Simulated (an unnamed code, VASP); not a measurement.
# GeSe (puckered GeSe 3 layers, AB) in two plane-wave programs, part 2 of 2

Aim: how closely do two programs agree when they are given the same cell, functional and k mesh? Of the first pair: The structure shown is the start of the unnamed-code relaxation below; VASP solves that cell, so the two are compared at the walk's first step.

VASP 6.6.1 and the unnamed code.

So far: Set-up; the unnamed code: relaxation, PBE with D3(BJ).

## Step 3: VASP: single point, PBE with D3(BJ), start cell, pair 1

Level of this step: PBE with D3(BJ); plane waves and PAW (Ge_d, Se) (VASP).

The same cell, functional, mesh and smearing now go to VASP, with its own data sets.

Lines of VASP's logs that name or quote its potential files are left out.

INCAR

```
SYSTEM = GeSe
PREC = Accurate
ENCUT = 410
EDIFF = 1E-06
NELM = 120
ISMEAR = -1
SIGMA = 0.05
LREAL = .FALSE.
ALGO = Normal
GGA = PE
IVDW = 12
NBANDS = 74
LORBIT = 11
LWAVE = .FALSE.
LCHARG = .FALSE.
ISIF = 2
LDIPOL = .TRUE.
IDIPOL = 3
DIPOL = 0.5 0.5 0.5
LVHAR = .TRUE.
LASPH = .TRUE.
GGA_COMPAT = .FALSE.
EFERMI = MIDGAP
NELMDL = -8
KPAR = 2
```

POSCAR

```
GeSe
1.0
    4.2600000000      0.0000000000      0.0000000000
    0.0000000000      3.9800000000      0.0000000000
    0.0000000000      0.0000000000     58.5880000000
Ge Se
6 6
Direct
    0.0600000000      0.0000000000      0.3823308527
    0.5600000000      0.5000000000      0.4266402676
    0.0600000000      0.5000000000      0.4778452926
    0.5600000000      0.0000000000      0.5221547074
    0.0600000000      0.0000000000      0.5733597324
    0.5600000000      0.5000000000      0.6176691473
    0.4400000000      0.5000000000      0.3840376869
    0.9400000000      0.0000000000      0.4249334335
    0.4400000000      0.0000000000      0.4795521267
    0.9400000000      0.5000000000      0.5204478733
    0.4400000000      0.5000000000      0.5750665665
    0.9400000000      0.0000000000      0.6159623131
```

KPOINTS

```
Automatic mesh
0
Gamma
8 8 1
0 0 0
```

Potentials, in the order of the species: Ge_d and Se (PBE family, release 64).

On the command line:

```sh
$ mpirun -np 2 vasp_std
```

Numbers of over 12 decimals in the logs are rounded to 6 here.

The program printed:

```text
[banner, memory and clock lines left out]
running    2 mpi-ranks, on    1 nodes
 distrk:  each k-point on    1 cores,    2 groups
 distr:  one band on    1 cores,    1 groups

 POSCAR found type information on POSCAR GeSe
 POSCAR found :  2 types and      12 ions
 LDA part: xc-table for (Slater+PW92), standard interpolation
|                                                                             |
|           W    W    AA    RRRRR   N    N  II  N    N   GGGG   !!!           |
|           W    W   A  A   R    R  NN   N  II  NN   N  G    G  !!!           |
|           W    W  A    A  R    R  N N  N  II  N N  N  G       !!!           |
|           W WW W  AAAAAA  RRRRR   N  N N  II  N  N N  G  GGG   !            |
|           WW  WW  A    A  R   R   N   NN  II  N   NN  G    G                |
|           W    W  A    A  R    R  N    N  II  N    N   GGGG   !!!           |
|                                                                             |
|     One of the lattice vectors is very long (>50 A), but AMIN is rather     |
|     large. This can spoil convergence since charge sloshing might occur     |
|     along the long lattice vector. If problems with convergence are         |
|     observed, try to decrease AMIN to a smaller value (e.g. 0.01).          |
|     Note: This warning only applies if the self-consistency cycle is        |
|     used.                                                                   |
|                                                                             |

 POSCAR, INCAR and KPOINTS ok, starting setup
 FFT: planning ... GRIDC
 FFT: planning ... GRID_SOFT
 FFT: planning ... GRID
 WAVECAR not read
 entering main loop
       N       E                     dE             d eps       ncg     rms          rms(c)
DAV:   1     0.110992158983E+04    0.11099E+04   -0.48122E+04  4244   0.164E+03
DAV:   2     0.145182850113E+03   -0.96474E+03   -0.93664E+03  4852   0.383E+02
DAV:   3    -0.365640039078E+02   -0.18175E+03   -0.17846E+03  5154   0.174E+02
DAV:   4    -0.504478434410E+02   -0.13884E+02   -0.13637E+02  4178   0.520E+01
DAV:   5    -0.510617401696E+02   -0.61390E+00   -0.61111E+00  5358   0.105E+01
DAV:   6    -0.510778782546E+02   -0.16138E-01   -0.16129E-01  5264   0.160E+00
DAV:   7    -0.510784249017E+02   -0.54665E-03   -0.54654E-03  5448   0.253E-01
DAV:   8    -0.510784489446E+02   -0.24043E-04   -0.24041E-04  5400   0.494E-02    0.848E+00
DAV:   9    -0.505073759937E+02    0.57107E+00   -0.10884E+00  4824   0.436E+00    0.537E+00
DAV:  10    -0.504808081637E+02    0.26568E-01   -0.53915E-01  5056   0.272E+00    0.920E-01
DAV:  11    -0.504657130403E+02    0.15095E-01   -0.68701E-02  4600   0.140E+00    0.313E-01
DAV:  12    -0.504649023200E+02    0.81072E-03   -0.10184E-02  4438   0.390E-01    0.109E-01
DAV:  13    -0.504644104068E+02    0.49191E-03   -0.71917E-04  5328   0.139E-01    0.609E-02
DAV:  14    -0.504638660141E+02    0.54439E-03   -0.54165E-04  4572   0.931E-02    0.234E-02
[...]
DAV:  21    -0.504646598489E+02   -0.60260E-04   -0.98305E-07  3032   0.384E-03    0.114E-03
DAV:  22    -0.504647029492E+02   -0.43100E-04   -0.14667E-06  2976   0.323E-03    0.699E-04
DAV:  23    -0.504647150443E+02   -0.12095E-04   -0.14825E-07  2808   0.160E-03    0.399E-04
DAV:  24    -0.504647270919E+02   -0.12048E-04   -0.22533E-07  2594   0.141E-03    0.200E-04
DAV:  25    -0.504647327516E+02   -0.56597E-05   -0.12035E-07  2734   0.987E-04    0.123E-04
DAV:  26    -0.504647357675E+02   -0.30159E-05   -0.61110E-08  2616   0.717E-04    0.930E-05
DAV:  27    -0.504647371504E+02   -0.13829E-05   -0.22210E-08  2666   0.584E-04    0.404E-05
DAV:  28    -0.504647377396E+02   -0.58922E-06   -0.71436E-09  2482   0.380E-04
   1 F= -.54222440E+02 E0= -.54222440E+02  d E =-.926506E-06
```

From OUTCAR (step 3):

```text
ion  position               nearest neighbor table
   1  0.060  0.000  0.382-   8 2.55   7 2.57   7 2.57
   2  0.560  0.500  0.427-   7 2.55   8 2.57   8 2.57
   3  0.060  0.500  0.478-  10 2.55   9 2.57   9 2.57
   4  0.560  0.000  0.522-   9 2.55  10 2.57  10 2.57
   5  0.060  0.000  0.573-  12 2.55  11 2.57  11 2.57
   6  0.560  0.500  0.618-  11 2.55  12 2.57  12 2.57
   7  0.440  0.500  0.384-   2 2.55   1 2.57   1 2.57
   8  0.940  0.000  0.425-   1 2.55   2 2.57   2 2.57
   9  0.440  0.000  0.480-   4 2.55   3 2.57   3 2.57
  10  0.940  0.500  0.520-   3 2.55   4 2.57   4 2.57
  11  0.440  0.500  0.575-   6 2.55   5 2.57   5 2.57
  12  0.940  0.000  0.616-   5 2.55   6 2.57   6 2.57

  LATTYP: Found a simple orthorhombic cell.
 ALAT       =     3.9800000000
 B/A-ratio  =     1.0703517588
 C/A-ratio  =    14.7206030151

 Subroutine GETGRP returns: Found  4 space group operations
 (whereof  2 operations were pure point group operations)

The static configuration has the point symmetry C_1h.
 The point group associated with its full space group is C_2v.

 Found     25 irreducible k-points:

   k-points           NKPTS =     25   k-points in BZ     NKDIM =     25   number of bands    NBANDS=     74

   dimension x,y,z NGX =    28 NGY =   28 NGZ =  392
   dimension x,y,z NGXF=    56 NGYF=   56 NGZF=  784

   ENCUT  =  410.0 eV  30.13 Ry    5.49 a.u.   7.03  6.57 96.73*2*pi/ulx,y,z

   NELECT =     120.0000    total number of electrons

 k-points in reciprocal lattice and weights: Automatic mesh
   0.00000000  0.00000000  0.00000000       0.016
   0.12500000  0.00000000  0.00000000       0.031
   0.25000000  0.00000000  0.00000000       0.031
   0.37500000  0.00000000  0.00000000       0.031
   0.50000000  0.00000000  0.00000000       0.016
   0.00000000  0.12500000  0.00000000       0.031
   0.12500000  0.12500000  0.00000000       0.062
   0.25000000  0.12500000  0.00000000       0.062
   0.37500000  0.12500000  0.00000000       0.062
[...]
0.37500000  0.50000000  0.00000000       0.031
   0.50000000  0.50000000  0.00000000       0.016

 dipolmoment           0.000000      0.000000     -0.000000 electrons x Angstroem

 average (electrostatic) potential at core
       1 -81.2666       2 -81.3107       3 -81.3278       4 -81.3278       5 -81.3107
       6 -81.2666       7 -60.3794       8 -60.4312       9 -60.4555      10 -60.4555
      11 -60.4312      12 -60.3794

 E-fermi :  -1.7081

 k-point     1 :       0.0000    0.0000    0.0000
  band No.  band energies     occupation
    ...
     56      -3.7593      2.00000
     57      -3.5550      2.00000
     58      -2.5912      2.00000
     59      -2.4770      2.00000
     60      -2.4499      2.00000
     61      -1.0842      0.00001
     62      -0.2506      0.00000
     63       0.0186      0.00000
     64       0.0441      0.00000
     65       0.2130      0.00000
    ...

 k-point     2 :       0.1250    0.0000    0.0000
  band No.  band energies     occupation
    ...
     56      -3.5046      2.00000
     57      -3.2811      2.00000
     58      -2.7935      2.00000
     59      -2.5979      2.00000
     60      -2.5655      2.00000
     61      -0.9982      0.00000
     62      -0.2225      0.00000
     63       0.0872      0.00000
     64       0.1321      0.00000
     65       0.3577      0.00000
    ...

 k-point     3 :       0.2500    0.0000    0.0000
  band No.  band energies     occupation
    ...
     56      -3.2652      2.00000
     57      -2.9521      2.00000
     58      -2.8404      2.00000
     59      -2.6422      2.00000
     60      -2.5589      2.00000
     61      -0.7487      0.00000
     62      -0.6968      0.00000
     63      -0.3845      0.00000
     64      -0.1896      0.00000
     65       0.1735      0.00000
    ...

 Edisp (eV)   -3.75770

  Total       4.12058     1.28466     0.38854     0.00000     0.00000     0.00000
  in kB       6.64611     2.07203     0.62668     0.00000     0.00000     0.00000
  external pressure =        3.11 kB  Pullay stress =        0.00 kB

  energy-cutoff  :      410.00
  volume of cell :      993.35
      direct lattice vectors                 reciprocal lattice vectors
     4.260000000  0.000000000  0.000000000     0.234741784  0.000000000  0.000000000
     0.000000000  3.980000000  0.000000000     0.000000000  0.251256281  0.000000000
     0.000000000  0.000000000 58.588000000     0.000000000  0.000000000  0.017068342

 POSITION                                       TOTAL-FORCE (eV/Angst)
 -----------------------------------------------------------------------------------
      0.25560      0.00000     22.40000        -0.515171      0.000000     -0.039626
      2.38560      1.99000     24.99600        -0.440142      0.000000      0.239429
      0.25560      1.99000     27.99600        -0.435394      0.000000     -0.261282
      2.38560      0.00000     30.59200        -0.435394      0.000000      0.261282
      0.25560      0.00000     33.59200        -0.440142      0.000000     -0.239429
      2.38560      1.99000     36.18800        -0.515171      0.000000      0.039626
      1.87440      1.99000     22.50000         0.483114      0.000000     -0.136102
      4.00440      0.00000     24.89600         0.472368      0.000000      0.064999
      1.87440      0.00000     28.09600         0.435224      0.000000     -0.114626
      4.00440      1.99000     30.49200         0.435224      0.000000      0.114626
      1.87440      1.99000     33.69200         0.472368      0.000000     -0.064999
      4.00440      0.00000     36.08800         0.483114      0.000000      0.136102
 -----------------------------------------------------------------------------------
    total drift:                               -0.003994      0.000000      0.000156

  FREE ENERGIE OF THE ION-ELECTRON SYSTEM (eV)
  ---------------------------------------------------
  free  energy   TOTEN  =       -54.2224400235 eV

  energy  without entropy=      -54.2224390970  energy(sigma->0) =      -54.22243956

 vacuum level on the upper side and lower side of the slab         2.477         2.477

 total charge
# of ion       s       p       d       tot
------------------------------------------
    1        1.319   0.815  10.021  12.155
    2        1.315   0.811  10.025  12.151
    3        1.314   0.813  10.025  12.152
    4        1.314   0.813  10.025  12.152
    5        1.315   0.811  10.025  12.151
    6        1.319   0.815  10.021  12.155
    7        1.473   2.324   0.033   3.831
    8        1.475   2.318   0.036   3.828
    9        1.476   2.317   0.036   3.828
   10        1.476   2.317   0.036   3.828
   11        1.475   2.318   0.036   3.828
   12        1.473   2.324   0.033   3.831
--------------------------------------------------
tot         16.744  18.795  60.351  95.890

[... 3 further parts left out ...]
```

The gap is read on the k-mesh alone, so it is an upper bound where the band edges lie off the mesh.

## Step 4: Comparison

Known differences besides the potentials themselves: the unnamed code cuts the interaction across the vacuum, VASP repeats the sheet with a dipole correction (LDIPOL); the data sets hold 180 valence electrons in the unnamed code (on its default PAW (the set named soft_2) files) and 120 in VASP; the cutoff is 420 eV in the unnamed code and 410 eV in VASP. Total energies have different zeros and are not compared.

Forces on 9 of the 12 atoms, those with the largest forces and the largest differences (eV/Å; atoms numbered as in POSCAR):

```tsv
atom	unnamed code x, y, z	VASP x, y, z
Ge1	-0.502, 0.000, -0.028	-0.515, 0.000, -0.040
Ge2	-0.428, 0.000, 0.225	-0.440, 0.000, 0.239
Ge3	-0.423, 0.000, -0.248	-0.435, 0.000, -0.261
Ge4	-0.423, 0.000, 0.248	-0.435, 0.000, 0.261
Ge5	-0.428, 0.000, -0.225	-0.440, 0.000, -0.239
Ge6	-0.502, 0.000, 0.028	-0.515, 0.000, 0.040
Se7	0.470, 0.000, -0.123	0.483, 0.000, -0.136
Se8	0.460, 0.000, 0.052	0.472, 0.000, 0.065
Se12	0.470, 0.000, 0.123	0.483, 0.000, 0.136
```

The forces differ by 11 meV/Å r.m.s., which is 3.7 % of the r.m.s. force of 0.285 eV/Å (both taken over all components). Where the cell holds vacuum, a pressure given here is an average over it and none of the material.

## Step 5: unnamed code: relaxation, PBE with D3(BJ)

This run makes the geometry at which the two programs are then compared.

The structure compared here is the end of the unnamed-code relaxation.

This is the run of step 2 again, met here at its other cell.

## Step 6: VASP: single point, PBE with D3(BJ), relaxed cell, pair 2

The same cell, functional, mesh and smearing now go to VASP, with its own data sets.

INCAR is that of step 3.

POSCAR

```
GeSe
1.0
    4.3330805172      0.0000000000      0.0000000000
    0.0000000000      3.9244644134      0.0000000000
    0.0000000000      0.0000000000     58.5880000009
Ge Se
6 6
Direct
    0.0435868862      0.0000000000      0.3838698228
    0.5462831879      0.5000000000      0.4275213596
    0.0561222172      0.5000000000      0.4774046229
    0.5561222172      0.0000000000      0.5225953771
    0.0462831879      0.0000000000      0.5724786404
    0.5435868862      0.5000000000      0.6161301772
    0.4482604930      0.5000000000      0.3844201144
    0.9497980652      0.0000000000      0.4265811939
    0.4559491506      0.0000000000      0.4794474965
    0.9559491506      0.5000000000      0.5205525035
    0.4497980652      0.5000000000      0.5734188061
    0.9482604930      0.0000000000      0.6155798856
```

KPOINTS is that of step 3.

On the command line:

```sh
$ mpirun -np 2 vasp_std
```

The program printed:

```text
[banner, memory and clock lines left out]
running    2 mpi-ranks, on    1 nodes
[...]
LDA part: xc-table for (Slater+PW92), standard interpolation
 [... a notice as in an earlier step ...]

 POSCAR, INCAR and KPOINTS ok, starting setup
[...]
entering main loop
       N       E                     dE             d eps       ncg     rms          rms(c)
DAV:   1     0.110419305045E+04    0.11042E+04   -0.48082E+04  4292   0.165E+03
DAV:   2     0.143882706711E+03   -0.96031E+03   -0.93270E+03  4860   0.386E+02
DAV:   3    -0.367709072312E+02   -0.18065E+03   -0.17730E+03  5158   0.174E+02
DAV:   4    -0.506424078048E+02   -0.13872E+02   -0.13625E+02  4166   0.521E+01
[...]
DAV:  26    -0.506349496053E+02   -0.24143E-05   -0.50172E-08  2752   0.634E-04    0.108E-04
DAV:  27    -0.506349509747E+02   -0.13695E-05   -0.22154E-08  2604   0.474E-04    0.599E-05
DAV:  28    -0.506349515148E+02   -0.54010E-06   -0.48821E-09  2432   0.321E-04
   1 F= -.54408250E+02 E0= -.54408249E+02  d E =-.356139E-05
```

Parts of OUTCAR (step 6):

```text
 Edisp (eV)   -3.77330

  Total      -0.26847    -0.23637    -0.16937     0.00000     0.00000     0.00000
  in kB      -0.43174    -0.38011    -0.27237     0.00000     0.00000     0.00000
  external pressure =       -0.36 kB  Pullay stress =        0.00 kB

 POSITION                                       TOTAL-FORCE (eV/Angst)
 -----------------------------------------------------------------------------------
      0.18887      0.00000     22.49017        -0.012702      0.000000     -0.014293
      2.36709      1.96223     25.04762        -0.013379      0.000000      0.011174
      0.24318      1.96223     27.97018        -0.008530      0.000000     -0.017768
      2.40972      0.00000     30.61782        -0.008530      0.000000      0.017768
      0.20055      0.00000     33.54038        -0.013379      0.000000     -0.011174
      2.35541      1.96223     36.09783        -0.012702      0.000000      0.014293
      1.94235      1.96223     22.52241         0.011472      0.000000     -0.013179
      4.11555      0.00000     24.99254         0.011794      0.000000      0.014421
      1.97566      0.00000     28.08987         0.011346      0.000000     -0.012674
      4.14220      1.96223     30.49813         0.011346      0.000000      0.012674
      1.94901      1.96223     33.59546         0.011794      0.000000     -0.014421
      4.10889      0.00000     36.06559         0.011472      0.000000      0.013179
 -----------------------------------------------------------------------------------
    total drift:                               -0.005852      0.000000     -0.000037

  FREE ENERGIE OF THE ION-ELECTRON SYSTEM (eV)
  ---------------------------------------------------
  free  energy   TOTEN  =       -54.4082504607 eV

  energy  without entropy=      -54.4082468993  energy(sigma->0) =      -54.40824868

[... 1 part as in an earlier step ...]

[... 2 further parts left out ...]
[key lines of the parts left out:]
E-fermi :  -1.6423
```

## Step 7: Differences

What differs besides the data sets and the points named for the pairs above, as far as they apply: the data sets hold 180 valence electrons in the unnamed code (on its default PAW (the set named soft_2) files) and 120 in VASP. Total energies have different zeros and are not compared.

The two programs side by side:

```tsv
quantity	unnamed code	VASP	difference
gap on the k mesh (eV)	1.083	1.079	+0.004
```

The largest component of a force difference here is 18 meV/Å. A gap on the mesh is an upper bound, since the band edges may lie between its points. Where the cell holds vacuum, a pressure given here is an average over it and none of the material.

## Step 8: Summary of results

```
r.m.s. force difference (single point, PBE with D3(BJ), start cell, pair 1)           : 3.7 % of the r.m.s. force
difference in gap on the k mesh (single point, PBE with D3(BJ), relaxed cell, pair 2) : 0.0040 eV
r.m.s. force difference (single point, PBE with D3(BJ), relaxed cell, pair 2)         : 10 meV/Å
```

In words: The r.m.s. force difference is 3.7 % of the r.m.s. force (single point, PBE with D3(BJ), start cell, pair 1), beyond the 3 % picked in this series as the mark of a large difference. The data sets hold unlike numbers of valence electrons (180 in the unnamed code and 120 in VASP), so part of the differences may come from the potentials. Such differences can come from data sets, numerical settings and the points named under the comparisons, not from the functional's error against experiment.

[Lines on the potential files, build, host, timing and source positions are cut from VASP's logs without a mark.]

[Logs are printed without paths, hosts, clocks, repeated set-up lines and the standing remarks that a program may print on its own settings, such as how far it seeks lower states.]

[Hosts, paths, dates, database ids (printed as entryN), source tags and the programs' standing remarks are cut or masked in the printed files.]

[VASP runs that did not converge can be left out without a line of their own.]
